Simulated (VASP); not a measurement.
## Lattice of Mg2Sn3C across functionals

Wanted: equilibrium cells of Mg2Sn3C at many levels, with their cost. The levels: PBE, LDA, PBEsol and r2SCAN. The cell is invented: it takes the structure of a Materials Project entry for Mg5Ge (space group 155 there), with some of its atoms replaced by other elements, volume scaled by an estimate. It may not be a known or stable phase.

Main program and level: VASP 6.6.1; PBE; plane waves and PAW (Sn_d, Mg, C), in the first sound run; inputs show where later runs differ.

### 1. Set-up

Before any relaxation, the start is as follows. It takes space group R32 (No. 155, trigonal). Conventional cell: a = 5.491 Å, b = 5.491 Å, c = 15.456 Å, α = 90.00°, β = 90.00°, γ = 120.00°. Nearest to Sn lie 6 Sn at 3.14 to 3.22 Å and 4 Mg at 3.15 to 3.18 Å and 2 C at 3.15 Å. Mg has 6 Sn at 3.15 to 3.18 Å and 3 C at 3.17 Å and 3 Mg at 3.17 Å nearest. C has 6 Sn at 3.15 Å and 6 Mg at 3.17 Å nearest. It derives from Mg5Ge. it takes the structure of a Materials Project entry for Mg5Ge (space group 155 there), with some of its atoms replaced by other elements, volume scaled by an estimate. Farther neighbours are not listed.

### 2. Rough relaxation of the start cell

The start is only an estimate, so a cheap relaxation brings it near a minimum before any careful run. PBE, the usual starting point, adds the gradient of the density.

Input file INCAR:

```
SYSTEM = Mg2Sn3C
PREC = Normal
ENCUT = 520
EDIFF = 1E-05
NELM = 60
ISMEAR = -1
SIGMA = 0.05
LREAL = .FALSE.
ALGO = Fast
GGA = PE
NBANDS = 31
LORBIT = 11
LWAVE = .FALSE.
LCHARG = .FALSE.
KPAR = 2
IBRION = 2
NSW = 40
ISIF = 3
EDIFFG = -0.04
```

Input file POSCAR:

```
Mg2Sn3C
1.0
    2.7456910000      1.5852250000      5.1518660000
   -2.7456910000      1.5852250000      5.1518660000
    0.0000000000     -3.1704510000      5.1518660000
Sn Mg C
3 2 1
Direct
    0.5000000000      0.1611550000      0.8388450000
    0.1611550000      0.8388450000      0.5000000000
    0.8388450000      0.5000000000      0.1611550000
    0.6671080000      0.6671080000      0.6671080000
    0.3328920000      0.3328920000      0.3328920000
    0.0000000000      0.0000000000      0.0000000000
```

Input file KPOINTS:

```
Automatic mesh
0
Gamma
4 4 4
0 0 0
```

The projector-augmented-wave data sets are Sn_d, Mg and C (PBE family, release 64).

On the command line:

```sh
$ mpirun -np 2 vasp_std
```

The program printed:

```text
[banner, memory and clock lines left out]
running    2 mpi-ranks, on    1 nodes
 distrk:  each k-point on    1 cores,    2 groups
 distr:  one band on    1 cores,    1 groups

 POSCAR found type information on POSCAR SnMgC
 POSCAR found :  3 types and       6 ions
 LDA part: xc-table for (Slater+PW92), standard interpolation
 POSCAR, INCAR and KPOINTS ok, starting setup
 FFT: planning ... GRIDC
 FFT: planning ... GRID_SOFT
 FFT: planning ... GRID
 WAVECAR not read
 entering main loop
       N       E                     dE             d eps       ncg     rms          rms(c)
DAV:   1     0.439961164064E+03    0.43996E+03   -0.24787E+04   820   0.217E+03
DAV:   2     0.370406944218E+02   -0.40292E+03   -0.39546E+03   820   0.542E+02
DAV:   3    -0.169360535792E+02   -0.53977E+02   -0.52183E+02   961   0.174E+02
DAV:   4    -0.199936970261E+02   -0.30576E+01   -0.30157E+01   919   0.419E+01
DAV:   5    -0.201027228081E+02   -0.10903E+00   -0.10896E+00  1066   0.800E+00    0.611E+00
RMM:   6    -0.201428022700E+02   -0.40079E-01   -0.39418E+00   851   0.588E+00    0.640E+00
RMM:   7    -0.189495200476E+02    0.11933E+01   -0.72680E-01   909   0.323E+00    0.181E+00
RMM:   8    -0.189055520518E+02    0.43968E-01   -0.26844E-01   832   0.229E+00    0.603E-01
RMM:   9    -0.188939059354E+02    0.11646E-01   -0.30288E-02  1085   0.926E-01    0.189E-01
RMM:  10    -0.188939117436E+02   -0.58082E-05   -0.69880E-03  1072   0.400E-01    0.744E-02
RMM:  11    -0.188940271765E+02   -0.11543E-03   -0.13610E-03  1014   0.182E-01    0.499E-02
RMM:  12    -0.188940246444E+02    0.25321E-05   -0.24995E-04   834   0.892E-02    0.640E-03
RMM:  13    -0.188940283017E+02   -0.36573E-05   -0.61440E-05   714   0.483E-02
   1 F= -.18894028E+02 E0= -.18884223E+02  d E =-.188940E+02
 curvature:   0.00 expect dE= 0.000E+00 dE for cont linesearch  0.000E+00
 trial: gam= 0.00000 g(F)=  0.207E-02 g(S)=  0.263E-01 ort = 0.000E+00 (trialstep = 0.100E+01)
 search vector abs. value=  0.284E-01
 bond charge predicted
       N       E                     dE             d eps       ncg     rms          rms(c)
DAV:   1    -0.191865018281E+02   -0.29248E+00   -0.68192E+00  1092   0.318E+01    0.298E+00
RMM:   2    -0.189567518795E+02    0.22975E+00   -0.48398E-01   906   0.751E+00    0.129E+00
RMM:   3    -0.189131793993E+02    0.43572E-01   -0.16438E-01   933   0.397E+00    0.501E-01
RMM:   4    -0.189091130723E+02    0.40663E-02   -0.49524E-02  1148   0.144E+00    0.240E-01
RMM:   5    -0.189087139223E+02    0.39915E-03   -0.67135E-03  1173   0.545E-01    0.203E-01
RMM:   6    -0.189083611984E+02    0.35272E-03   -0.12132E-03   911   0.317E-01    0.453E-02
RMM:   7    -0.189083493214E+02    0.11877E-04   -0.50885E-04  1188   0.147E-01    0.238E-02
RMM:   8    -0.189083524852E+02   -0.31639E-05   -0.55119E-05   731   0.492E-02
   2 F= -.18908352E+02 E0= -.18898568E+02  d E =-.143242E-01
[...]
3 F= -.18908359E+02 E0= -.18898571E+02  d E =-.143309E-01
[...]
4 F= -.18909341E+02 E0= -.18899591E+02  d E =-.981583E-03
[...]
5 F= -.18910366E+02 E0= -.18900676E+02  d E =-.200703E-02
[...]
6 F= -.18910876E+02 E0= -.18901307E+02  d E =-.251642E-02
[...]
7 F= -.18910924E+02 E0= -.18901300E+02  d E =-.256456E-02
[...]
8 F= -.18910937E+02 E0= -.18901339E+02  d E =-.257802E-02
 curvature:  -1.52 expect dE=-0.835E-03 dE for cont linesearch -0.150E-04
 trial: gam= 0.55078 g(F)=  0.375E-03 g(S)=  0.172E-03 ort =-0.109E-03 (trialstep = 0.175E+01)
 search vector abs. value=  0.792E-03
 bond charge predicted
       N       E                     dE             d eps       ncg     rms          rms(c)
DAV:   1    -0.189158294925E+02   -0.48915E-02   -0.15140E-01  1008   0.397E+00    0.387E-01
RMM:   2    -0.189124165600E+02    0.34129E-02   -0.88566E-03   936   0.102E+00    0.189E-01
RMM:   3    -0.189116543141E+02    0.76225E-03   -0.25153E-03   900   0.439E-01    0.113E-01
RMM:   4    -0.189112989617E+02    0.35535E-03   -0.12745E-03   980   0.290E-01    0.342E-02
RMM:   5    -0.189113119684E+02   -0.13007E-04   -0.50730E-04  1166   0.164E-01    0.250E-02
RMM:   6    -0.189113150652E+02   -0.30968E-05   -0.50224E-05   715   0.496E-02
   9 F= -.18911315E+02 E0= -.18901588E+02  d E =-.377871E-03
 trial-energy change:   -0.000378  1 .order   -0.000438   -0.000854   -0.000023
 step:   1.8392(harm=  1.7987)  dis= 0.00631  next Energy=   -18.911316 (dE=-0.378E-03)
 reached required accuracy - stopping structural energy minimisation
```

Wall time 68 s (2 MPI ranks of AMD EPYC 9R45, shared host); peak memory 0.45 GiB; 2.3 min of CPU time.

Lines that name or quote the potential files are left out of all logs, and their timing lines are given in words.

OUTCAR, selected parts (step 2):

```text
ion  position               nearest neighbor table
   1  0.500  0.161  0.839-   2 3.14   2 3.14   3 3.14   3 3.14   4 3.15   5 3.15   4 3.18   5 3.18
                             3 3.22   2 3.22
   2  0.161  0.839  0.500-   3 3.14   1 3.14   3 3.14   1 3.14   4 3.15   5 3.15   5 3.18   4 3.18
                             3 3.22   1 3.22
   3  0.839  0.500  0.161-   2 3.14   2 3.14   1 3.14   1 3.14   5 3.15   4 3.15   5 3.18   4 3.18
                             1 3.22   2 3.22
   4  0.667  0.667  0.667-   2 3.15   1 3.15   3 3.15   5 3.17   5 3.17   5 3.17   1 3.18   2 3.18
                             3 3.18
   5  0.333  0.333  0.333-   2 3.15   3 3.15   1 3.15   4 3.17   4 3.17   4 3.17   3 3.18   2 3.18
                             1 3.18
   6  0.000  0.000  0.000-

  LATTYP: Found a trigonal (rhomboedric) cell.
 ALAT       =     6.0492545533
 COS(alpha) =     0.5879692812

 Subroutine GETGRP returns: Found  6 space group operations
 (whereof  6 operations were pure point group operations)

The static configuration has the point symmetry D_3 .

 Found     13 irreducible k-points:

   k-points           NKPTS =     13   k-points in BZ     NKDIM =     13   number of bands    NBANDS=     31

   dimension x,y,z NGX =    36 NGY =   36 NGZ =   36
   dimension x,y,z NGXF=    72 NGYF=   72 NGZF=   72

   ENCUT  =  520.0 eV  38.22 Ry    6.18 a.u.  11.25 11.25 11.25*2*pi/ulx,y,z

   NELECT =      50.0000    total number of electrons

 k-points in reciprocal lattice and weights: Automatic mesh
   0.00000000  0.00000000  0.00000000       0.016
   0.25000000  0.00000000  0.00000000       0.094
   0.50000000  0.00000000  0.00000000       0.047
   0.25000000  0.25000000  0.00000000       0.094
   0.50000000  0.25000000  0.00000000       0.188
  -0.25000000  0.25000000  0.00000000       0.094
   0.50000000  0.50000000  0.00000000       0.047
   0.25000000  0.25000000  0.25000000       0.031
   0.50000000  0.25000000  0.25000000       0.094
  -0.25000000  0.25000000  0.25000000       0.094
   0.50000000  0.50000000  0.25000000       0.094
  -0.25000000  0.50000000  0.25000000       0.094
   0.50000000  0.50000000  0.50000000       0.016

 average (electrostatic) potential at core
       1-100.8048       2-100.8048       3-100.8048       4 -36.0788       5 -36.0788
       6 -49.3957

 E-fermi :   6.3753

 k-point     1 :       0.0000    0.0000    0.0000
  band No.  band energies     occupation
    ...
     23       3.9412      2.00000
     24       3.9412      2.00000
     25       4.9170      2.00000
     26       4.9170      2.00000
     27       5.3157      2.00000
     28       6.9730      0.00001
     29       6.9730      0.00001
     30       7.5700      0.00000
     31       9.8469      0.00000

 k-point     2 :       0.2500    0.0000    0.0000
  band No.  band energies     occupation
    ...
     22       4.0917      2.00000
     23       4.1690      2.00000
     24       4.6415      2.00000
     25       5.2763      2.00000
     26       6.0062      1.99876
     27       6.9120      0.00004
     28       7.5982      0.00000
     29       7.8747      0.00000
     30       8.6366      0.00000
     31       9.4198      0.00000

 k-point     3 :       0.5000    0.0000    0.0000
  band No.  band energies     occupation
    ...
     21       2.7711      2.00000
     22       3.6615      2.00000
     23       4.2843      2.00000
     24       5.5244      2.00000
     25       6.3089      1.58156
     26       7.2394      0.00000
     27       7.3764      0.00000
     28       8.1977      0.00000
     29       8.5386      0.00000
     30       9.5637      0.00000
    ...

  Total       -0.1067621     -0.1067621     -0.0701900      0.0000000      0.0000000     -0.0000000
  in kB       -1.2994794     -1.2994792     -0.8543344      0.0000000      0.0000001     -0.0000000
  external PRESSURE =      -1.1510976 kB  Pullay stress =       0.0000000 kB

  energy-cutoff  :      520.00
  volume of cell :      131.63
      direct lattice vectors                 reciprocal lattice vectors
     2.728630703  1.575375240  5.103616750     0.183242093  0.105794878  0.065313166
    -2.728630703  1.575375240  5.103616750    -0.183242093  0.105794878  0.065313166
     0.000000000 -3.150751464  5.103616747     0.000000000 -0.211589757  0.065313146

 POSITION                                       TOTAL-FORCE (eV/Angst)
 -----------------------------------------------------------------------------------
      0.93780     -1.62432      7.65543        -0.009728      0.016850      0.000000
     -1.87560     -0.00000      7.65543         0.019457      0.000000     -0.000000
      0.93780      1.62432      7.65543        -0.009728     -0.016850     -0.000000
      0.00000     -0.00000     10.19882         0.000000      0.000000     -0.035577
      0.00000     -0.00000      5.11203         0.000000     -0.000000      0.035577
      0.00000     -0.00000      0.00000         0.000000      0.000000     -0.000000
 -----------------------------------------------------------------------------------
    total drift:                                0.000001      0.000000     -0.000000

  FREE ENERGIE OF THE ION-ELECTRON SYSTEM (eV)
  ---------------------------------------------------
  free  energy   TOTEN  =       -18.9113150652 eV

  energy  without entropy=      -18.8918607862  energy(sigma->0) =      -18.90158793

 reached required accuracy - stopping structural energy minimisation

 total charge
# of ion       s       p       d       tot
------------------------------------------
    1        1.267   0.989   9.992  12.247
    2        1.267   0.989   9.992  12.247
    3        1.267   0.989   9.992  12.247
    4        0.193   0.105   0.018   0.315
    5        0.193   0.105   0.018   0.315
    6        1.009   1.024   0.000   2.033
--------------------------------------------------
tot          5.197   4.199  30.010  39.406

[... 3 further parts left out ...]
```

The k-mesh is coarse for a metal. This relaxation is a rough one on cheap settings, only to bring the start near its minimum. The run keeps the 6 symmetry operations of its start, so it cannot find a distortion of lower symmetry.

Relaxation path:

| step | energy less that of the first step (eV) | largest force (eV/Å) | pressure (GPa) | volume (Å³) |
| --- | --- | --- | --- | --- |
| 1 | 0.0000 | 0.1178 | -1.22 | 134.54 |
| 2 | -0.0143 | 0.0717 | 0.10 | 131.25 |
| 3 | -0.0143 | 0.0887 | -0.05 | 131.33 |
| 4 | -0.0153 | 0.0455 | 0.04 | 131.32 |
| 5 | -0.0163 | 0.0440 | -0.02 | 131.30 |
| 6 | -0.0168 | 0.0543 | 0.03 | 131.27 |
| 7 | -0.0169 | 0.0505 | 0.12 | 131.28 |
| 8 | -0.0169 | 0.0520 | 0.08 | 131.28 |
| 9 | -0.0173 | 0.0356 | -0.12 | 131.63 |

| conventional cell, symmetrised | before | after | change |
| --- | --- | --- | --- |
| a (Å) | 5.491 | 5.457 | -0.6 % |
| b (Å) | 5.491 | 5.457 | -0.6 % |
| c (Å) | 15.456 | 15.311 | -0.9 % |
| volume (Å³/atom) | 22.42 | 21.94 | -2.2 % |

The atoms that moved most (Å, as changes of fractional coordinates times the final cell):

| atom | dx | dy | dz | length |
| --- | --- | --- | --- | --- |
| Sn2 | -0.026 | 0.000 | 0.000 | 0.026 |
| Sn3 | 0.013 | 0.023 | 0.000 | 0.026 |
| Sn1 | 0.013 | -0.023 | 0.000 | 0.026 |
| Mg4 | 0.000 | 0.000 | -0.015 | 0.015 |
| Mg5 | 0.000 | 0.000 | 0.015 | 0.015 |

The relaxed structure:

```cif
data_structure
_symmetry_space_group_name_H-M 'P 1'
_symmetry_Int_Tables_number 1
_cell_length_a 5.9978
_cell_length_b 5.9978
_cell_length_c 5.9978
_cell_angle_alpha 54.122
_cell_angle_beta 54.122
_cell_angle_gamma 54.122
_cell_volume 131.63
loop_
_atom_site_label
_atom_site_type_symbol
_atom_site_fract_x
_atom_site_fract_y
_atom_site_fract_z
_atom_site_occupancy
Sn1 Sn 0.50000 0.15631 0.84369 1
Sn2 Sn 0.15631 0.84369 0.50000 1
Sn3 Sn 0.84369 0.50000 0.15631 1
Mg4 Mg 0.66612 0.66612 0.66612 1
Mg5 Mg 0.33388 0.33388 0.33388 1
C6 C 0.00000 0.00000 0.00000 1
```

Numbers from this step:

```
electrons                       : 50
bands                           : 31
irreducible k-points            : 13
symmetry operations             : 6
free energy (TOTEN)             : -18.91 eV
energy at zero smearing         : -18.90 eV
Fermi energy                    : 6.375 eV
pressure                        : -0.1151 GPa
metallic                        : yes
SCF cycles over all ionic steps : 56
```

It ends with a largest force of 0.036 eV/Å and a pressure of -0.12 GPa.

[end of part 1 of 4]

[Lines on the potential files, build, host, timing and source positions are cut from VASP's logs without a mark.]

[Logs are printed without paths, hosts, clocks, repeated set-up lines and the standing remarks that a program may print on its own settings, such as how far it seeks lower states.]

[Hosts, paths, dates, database ids (printed as entryN), source tags and the programs' standing remarks are cut or masked in the printed files.]

[A measured line is paired with the nearest computed mode of its activity, which favours agreement.]

[In band tables of VASP the shares of atoms and orbitals are scaled to a sum of 1 inside the atoms' spheres.]
